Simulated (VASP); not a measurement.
# CsRe (F-43m) in VASP: reference runs, part 2 of 2

VASP 6.6.1. The steps go on from the part before.

## Step 4: Equation of state, PBE, 28.72 Å³/atom (volume scaled by 0.94)

The input, INCAR:

```
SYSTEM = CsRe
PREC     = Accurate       ! precision mode
ENCUT    = 520            ! plane-wave cutoff, eV
EDIFF    = 1E-7           ! SCF threshold, eV
ISMEAR   = -1             ! smearing method
SIGMA    = 0.05           ! smearing width, eV
LREAL    = .False.        ! projectors in reciprocal space
LASPH    = .True.         ! aspherical terms in the spheres
NELM     = 60             ! most SCF steps
ALGO     = Normal         ! electronic algorithm
ISIF     = 2              ! what is computed and relaxed
LWAVE    = .False.        ! write WAVECAR
LCHARG   = .False.        ! write CHGCAR
GGA      = PE             ! functional
NBANDS   = 15             ! bands
```

The input, KPOINTS:

```
Automatic mesh
0
Gamma
  7 7 7
  0 0 0
```

The input, POSCAR:

```
CsRe
1.0
    0.0000000000      3.0623135220      3.0623135220
    3.0623135220      0.0000000000      3.0623135220
    3.0623135220      3.0623135220      0.0000000000
Cs Re
1 1
Direct
    0.2500000000      0.2500000000      0.2500000000
    0.0000000000      0.0000000000      0.0000000000
```

Started as:

```sh
> cat potpaw_PBE.64/Cs_sv/POTCAR potpaw_PBE.64/Re/POTCAR > POTCAR
> mpirun -np 1 vasp_std > vasp.out
```

Run time: 15 s. Hardware: 1 thread of Intel Xeon Platinum 8259CL at 2.50GHz (Skylake/Cascade Lake), shared host; peak memory 0.18 GiB.

Results (log left out):

```
Free energy            : -4.7264 eV
Pressure               : 5.3 GPa
Band gap on the k mesh : none (metal or under the smearing width)
```

## Step 5: Equation of state, PBE, 29.33 Å³/atom (volume scaled by 0.96)

The input, INCAR:

```
PREC     = Accurate       # precision mode
ENCUT    = 520            # plane-wave cutoff, eV
EDIFF    = 1E-7           # SCF threshold, eV
ISMEAR   = -1             # smearing method
SIGMA    = 0.05           # smearing width, eV
LREAL    = F              # projectors in reciprocal space
LASPH    = T              # aspherical terms in the spheres
NELM     = 60             # most SCF steps
ALGO     = Normal         # electronic algorithm
ISIF     = 2              # what is computed and relaxed
LWAVE    = F              # write WAVECAR
LCHARG   = F              # write CHGCAR
GGA      = PE             # functional
NBANDS   = 15             # bands
```

The input, KPOINTS:

```
Automatic mesh
0
Gamma
  7 7 7
```

The input, POSCAR:

```
CsRe
1.0
    0.0000000000      3.0838798208      3.0838798208
    3.0838798208      0.0000000000      3.0838798208
    3.0838798208      3.0838798208      0.0000000000
Cs Re
1 1
Direct
    0.2500000000      0.2500000000      0.2500000000
    0.0000000000      0.0000000000      0.0000000000
```

Started as:

```sh
> cat potpaw_PBE.64/Cs_sv/POTCAR potpaw_PBE.64/Re/POTCAR > POTCAR
> mpirun -np 1 vasp_std > vasp.out
```

Wall time 15 s (1 thread of Intel Xeon Platinum 8259CL at 2.50GHz (Skylake/Cascade Lake), shared host); peak memory 0.18 GiB.

The run converged. Its results:

| Quantity | Value |
| --- | --- |
| Free energy | -4.7634 eV |
| Pressure | 4.3 GPa |
| Band gap on the k mesh | none (metal or under the smearing width) |

## Step 6: Equation of state, PBE, 29.94 Å³/atom (volume scaled by 0.98)

The input, INCAR:

```
SYSTEM = CsRe
  ALGO = Normal
  EDIFF = 1E-7
  ENCUT = 520
  GGA = PE
  ISIF = 2
  ISMEAR = -1
  LASPH = .True.
  LCHARG = .False.
  LREAL = .False.
  LWAVE = .False.
  NBANDS = 15
  NELM = 100
  PREC = Accurate
  SIGMA = 0.05
```

The input, KPOINTS:

```
k-points
0
Gamma
  7 7 7
  0 0 0
```

The input, POSCAR:

```
CsRe
1.0
    0.0000000000      3.1051486296      3.1051486296
    3.1051486296      0.0000000000      3.1051486296
    3.1051486296      3.1051486296      0.0000000000
Cs Re
1 1
Direct
    0.2500000000      0.2500000000      0.2500000000
    0.0000000000      0.0000000000      0.0000000000
```

Potentials or basis: VASP PAW PBE potentials, release 64 (Cs_sv, Re).

Started as:

```sh
> cat potpaw_PBE.64/Cs_sv/POTCAR potpaw_PBE.64/Re/POTCAR > POTCAR
> mpirun -np 1 vasp_std > vasp.out
```

It took 23 s on 1 thread of Intel Xeon Platinum 8259CL at 2.50GHz (Skylake/Cascade Lake), shared host; peak memory 0.2 GiB.

The run converged. Its results:

```yaml
Free_energy: -4.7936 eV
Pressure: 3.6 GPa
Band_gap_on_the_k_mesh: none (metal or under the smearing width)
```

## Step 7: Equation of state, PBE, 31.16 Å³/atom (volume scaled by 1.02)

The input, INCAR:

```
PREC     = Accurate       # precision mode
ENCUT    = 520            # plane-wave cutoff, eV
EDIFF    = 1E-7           # SCF threshold, eV
ISMEAR   = -1             # smearing method
SIGMA    = 0.05           # smearing width, eV
LREAL    = False          # projectors in reciprocal space
LASPH    = True           # aspherical terms in the spheres
NELM     = 80             # most SCF steps
ALGO     = Normal         # electronic algorithm
ISIF     = 2              # what is computed and relaxed
LWAVE    = False          # write WAVECAR
LCHARG   = False          # write CHGCAR
GGA      = PE             # functional
NBANDS   = 15             # bands
```

The input, KPOINTS:

```
Automatic mesh
0
Gamma
  7 7 7
```

The input, POSCAR:

```
CsRe
1.0
    0.0000000000      3.1468334510      3.1468334510
    3.1468334510      0.0000000000      3.1468334510
    3.1468334510      3.1468334510      0.0000000000
Cs Re
1 1
Direct
    0.2500000000      0.2500000000      0.2500000000
    0.0000000000      0.0000000000      0.0000000000
```

Started as:

```sh
> cat potpaw_PBE.64/Cs_sv/POTCAR potpaw_PBE.64/Re/POTCAR > POTCAR
> mpirun -np 1 vasp_std > vasp.out
```

Run time: 21 s. Hardware: 1 thread of Intel Xeon Platinum 8259CL at 2.50GHz (Skylake/Cascade Lake), shared host; peak memory 0.2 GiB.

The run converged. Its results:

```yaml
Free_energy: -4.8381 eV
Pressure: 2.2 GPa
Band_gap_on_the_k_mesh: none (metal or under the smearing width)
```

## Step 8: Equation of state, PBE, 31.77 Å³/atom (volume scaled by 1.04)

The input, INCAR:

```
SYSTEM = CsRe
  ALGO = Normal
  EDIFF = 1E-7
  ENCUT = 520
  GGA = PE
  ISIF = 2
  ISMEAR = -1
  LASPH = .TRUE.
  LCHARG = .FALSE.
  LREAL = .FALSE.
  LWAVE = .FALSE.
  NBANDS = 15
  NELM = 60
  PREC = Accurate
  SIGMA = 0.05
```

The input, KPOINTS:

```
k-points
0
G
  7 7 7
  0 0 0
```

The input, POSCAR:

```
CsRe
1.0
    0.0000000000      3.1672680071      3.1672680071
    3.1672680071      0.0000000000      3.1672680071
    3.1672680071      3.1672680071      0.0000000000
Cs Re
1 1
Direct
    0.2500000000      0.2500000000      0.2500000000
    0.0000000000      0.0000000000      0.0000000000
```

Started as:

```sh
> cat potpaw_PBE.64/Cs_sv/POTCAR potpaw_PBE.64/Re/POTCAR > POTCAR
> mpirun -np 1 vasp_std > vasp.out
```

Wall time 21 s (1 thread of Intel Xeon Platinum 8259CL at 2.50GHz (Skylake/Cascade Lake), shared host); peak memory 0.2 GiB.

The run converged. Its results:

| Property | Result |
| --- | --- |
| Free energy | -4.8531 eV |
| Pressure | 1.6 GPa |
| Band gap on the k mesh | none (metal or under the smearing width) |

## Step 9: Equation of state, PBE, 32.38 Å³/atom (volume scaled by 1.06)

The input, INCAR:

```
PREC     = Accurate       # precision mode
ENCUT    = 520            # plane-wave cutoff, eV
EDIFF    = 1E-7           # SCF threshold, eV
ISMEAR   = -1             # smearing method
SIGMA    = 0.05           # smearing width, eV
LREAL    = False          # projectors in reciprocal space
LASPH    = True           # aspherical terms in the spheres
NELM     = 100            # most SCF steps
ALGO     = Normal         # electronic algorithm
ISIF     = 2              # what is computed and relaxed
LWAVE    = False          # write WAVECAR
LCHARG   = False          # write CHGCAR
GGA      = PE             # functional
NBANDS   = 15             # bands
```

The input, KPOINTS:

```
regular mesh
0
Gamma
  7 7 7
```

The input, POSCAR:

```
CsRe
1.0
    0.0000000000      3.1874422326      3.1874422326
    3.1874422326      0.0000000000      3.1874422326
    3.1874422326      3.1874422326      0.0000000000
Cs Re
1 1
Direct
    0.2500000000      0.2500000000      0.2500000000
    0.0000000000      0.0000000000      0.0000000000
```

Potentials or basis: VASP PAW PBE potentials, release 64 (Cs_sv, Re).

Started as:

```sh
> cat potpaw_PBE.64/Cs_sv/POTCAR potpaw_PBE.64/Re/POTCAR > POTCAR
> mpirun -np 1 vasp_std > vasp.out
```

OUTCAR:

```text
PREC = Accurate
   ENCUT = 520
   EDIFF = 1E-7
   ISMEAR = -1
   LREAL = False
   LASPH = True
   NELM = 100
   ISIF = 2
   GGA = PE

 Found     20 irreducible k-points:

 Following reciprocal coordinates:
            Coordinates               Weight
  0.000000  0.000000  0.000000      1.000000
  0.142857  0.000000  0.000000      8.000000
  0.285714  0.000000  0.000000      8.000000
  0.428571  0.000000  0.000000      8.000000
  0.142857  0.142857  0.000000      6.000000
[... 185 lines left out ...]
------------------------ aborting loop because EDIFF is reached ----------------------------------------

  FORCE on cell =-STRESS in cart. coord.  units (eV):
  Direction    XX          YY          ZZ          XY          YZ          ZX
  --------------------------------------------------------------------------------------
  -------------------------------------------------------------------------------------
  Total        0.4487921      0.4487921      0.4487921     -0.0000000     -0.0000000     -0.0000000
  in kB       11.1019383     11.1019383     11.1019383     -0.0000000     -0.0000000     -0.0000000
  external PRESSURE =      11.1019383 kB  Pullay stress =       0.0000000 kB

 VOLUME and BASIS-vectors are now :
 -----------------------------------------------------------------------------
  energy-cutoff  :      520.00
  volume of cell :       64.77
      direct lattice vectors                 reciprocal lattice vectors
     0.000000000  3.187442233  3.187442233    -0.156865588  0.156865588  0.156865588
     3.187442233  0.000000000  3.187442233     0.156865588 -0.156865588  0.156865588
     3.187442233  3.187442233  0.000000000     0.156865588  0.156865588 -0.156865588

 POSITION                                       TOTAL-FORCE (eV/Angst)
 -----------------------------------------------------------------------------------
      1.59372      1.59372      1.59372        -0.000000     -0.000000     -0.000000
      0.00000      0.00000      0.00000         0.000000      0.000000      0.000000
 -----------------------------------------------------------------------------------
    total drift:                                0.000000      0.000000      0.000000

  FREE ENERGIE OF THE ION-ELECTRON SYSTEM (eV)
  ---------------------------------------------------
  free  energy   TOTEN  =        -4.8638531712 eV

  energy  without entropy=       -4.7979556700  energy(sigma->0) =       -4.83090442
```

OSZICAR:

```text
N       E                     dE             d eps       ncg     rms          rms(c)
DAV:   1     0.750445804824E+02    0.75045E+02   -0.67707E+03   907   0.992E+02
DAV:   2    -0.980856155207E+00   -0.76025E+02   -0.70350E+02   978   0.220E+02
DAV:   3    -0.512349659742E+01   -0.41426E+01   -0.40936E+01   928   0.540E+01
DAV:   4    -0.515823870094E+01   -0.34742E-01   -0.34629E-01   690   0.410E+00
DAV:   5    -0.515968996518E+01   -0.14513E-02   -0.14507E-02  1030   0.868E-01    0.111E+01
DAV:   6    -0.492426170526E+01    0.23543E+00   -0.33919E-01   949   0.689E+00    0.722E+00
DAV:   7    -0.488628855833E+01    0.37973E-01   -0.21370E-01  1036   0.917E+00    0.116E+00
DAV:   8    -0.486423382698E+01    0.22055E-01   -0.42982E-02   977   0.366E+00    0.274E-01
DAV:   9    -0.486377116965E+01    0.46266E-03   -0.32054E-03   963   0.400E-01    0.662E-02
DAV:  10    -0.486387125660E+01   -0.10009E-03   -0.39748E-04   977   0.291E-01    0.402E-02
DAV:  11    -0.486384957034E+01    0.21686E-04   -0.10146E-04   970   0.870E-02    0.853E-03
DAV:  12    -0.486385309539E+01   -0.35251E-05   -0.98950E-06   942   0.236E-02    0.405E-03
DAV:  13    -0.486385317119E+01   -0.75804E-07   -0.21844E-07   804   0.715E-03
   1 F= -.48638532E+01 E0= -.48309044E+01  d E =-.658975E-01
```

Wall time 21 s (1 thread of Intel Xeon Platinum 8259CL at 2.50GHz (Skylake/Cascade Lake), shared host); peak memory 0.2 GiB.

Results:

```yaml
Free_energy: -4.8639 eV
Pressure: 1.1 GPa
Band_gap_on_the_k_mesh: none (metal or under the smearing width)
```

## Step 10: Equation of state, PBE

This step only gathers the single runs of the series.

Results:

- Equilibrium volume: 34.04 Å³/atom (rough: see the caveat)
- Bulk modulus: 21 GPa (rough)

Energy against volume, from the lowest point:
| volume (Å³/atom) | energy (meV/atom) |
| --- | --- |
| 28.718 | 68.72 |
| 29.329 | 50.24 |
| 29.940 | 35.13 |
| 30.551 | 22.76 |
| 31.162 | 12.89 |
| 31.773 | 5.37 |
| 32.384 | 0.00 |

Caveat: the fit is doubtful: noisy points or a state that changes with volume; the minimum lies near or beyond the end of the volumes run.

## Step 11: The runs side by side

```csv
task,cell,gap on the mesh (eV),pressure (GPa)
single point,as given,none,2.9
single point,"atoms moved at random, drawn with an rms of 0.05 Å",none,2.9
equation of state,as given,-,-
```

Alike in all rows: level PBE; potentials or basis VASP PAW PBE potentials, release 64 (Cs_sv, Re); no spin polarisation; k mesh 7 × 7 × 7; cutoff (eV) 520; smearing fermi-dirac 0.05 eV.

Caveats: the fit is doubtful: noisy points or a state that changes with volume (some runs); the minimum lies near or beyond the end of the volumes run (some runs).

Total energies depend on the potentials used, so only differences within one code and one set of settings carry meaning.
